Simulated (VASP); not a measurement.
VASP ran on this input.

File POSCAR:
```
CdSiP2
6.5999470
 -0.4122657349   0.4122657349   0.8124494030
  0.4122657349  -0.4122657349   0.8124494030
  0.4122657349   0.4122657349  -0.8124494030
Cd Si P
2 2 4
Cart
  0.0029716114   0.4156042628   0.4187591709
 -0.0037755296  -0.0064766947  -0.0003103557
  0.4090529480  -0.0088830898   0.4051644550
  0.0029489368   0.0135408681   0.8041144846
  0.2091881688   0.2083999167  -0.1938902376
  0.2068242371   0.1995972187   0.6209266430
  0.6155650999   0.1995452733   0.1891341588
 -0.2059782678   0.2154694495   1.0058992930
```

File KPOINTS:
```
Automatic mesh
0
Gamma
3 3 4
0 0 0
```

INCAR:
```
! general
SYSTEM   =  CdSiP2
PREC     =  Accurate
ENCUT    =  300
LREAL    =  .FALSE.   ! projection in real space or not
LASPH    =  .TRUE.   ! aspherical one-centre terms

! electronic loop
EDIFF    =  1E-6   ! SCF stop (eV)
NELM     =  100   ! most electronic steps
ALGO     =  Normal   ! blocked Davidson
LMAXMIX  =  4   ! l cut-off of mixed one-centre charges

! smearing
ISMEAR   =  -1   ! Fermi-Dirac
SIGMA    =  0.1

! functional
GGA      =  PE   ! PBE

! ions
ISIF     =  2

! output
LWAVE    =  .FALSE.
LCHARG   =  .FALSE.
```

POTCAR, in this order: Cd Si P (PBE.64 set). Program: vasp_std.

Write an equivalent input for Quantum ESPRESSO's pw.x.

One equivalent input (not run):
```
&CONTROL
  calculation = 'scf'
  pseudo_dir = './pseudo'
  outdir = './out'
  tprnfor = .true.
  tstress = .true.
/
&SYSTEM
  ibrav = 0
  nat = 8
  ntyp = 3
  ecutwfc = 102
  occupations = 'smearing'
  smearing = 'fermi-dirac'
  degauss = 0.00735
  input_dft = 'pbe'
/
&ELECTRONS
  conv_thr = 7.3e-08
  electron_maxstep = 100
/
ATOMIC_SPECIES
  Cd 112.414 Cd.upf
  Si 28.085 Si.upf
  P 30.974 P.upf
CELL_PARAMETERS angstrom
    -2.7209320    2.7209320    5.3621230
     2.7209320   -2.7209320    5.3621230
     2.7209320    2.7209320   -5.3621230
ATOMIC_POSITIONS crystal
  Cd   0.7617630  0.2613180  0.5076530
  Cd  -0.0080460 -0.0047700 -0.0124340
  Si   0.2385740  0.7454510  0.4853300
  Si   0.5112930  0.4984470  0.0199990
  P    0.1334250  0.1343810  0.5064550
  P    0.6242060  0.6329710  0.4929120
  P    0.3584080  0.8629610  0.9885740
  P    0.8803770  0.3692410  0.0115110
K_POINTS automatic
  3 3 4 0 0 0
```
Limits of the translation: the potentials are each code's own (VASP's PAW set, PseudoDojo norm-conserving files in pw.x), so ENCUT and ecutwfc are chosen apart and not converted; conv_thr bounds pw.x's estimated SCF error, while EDIFF bounds the energy change between steps.

The structure was generated: CdSiP2 was put into an ordered model structure, which need not be its known phase. The cell was not relaxed at this level, atoms are displaced from their ideal sites. The k-mesh is coarse (spacing up to 0.43 per Å, 2π included), so the numbers may not be converged in it.
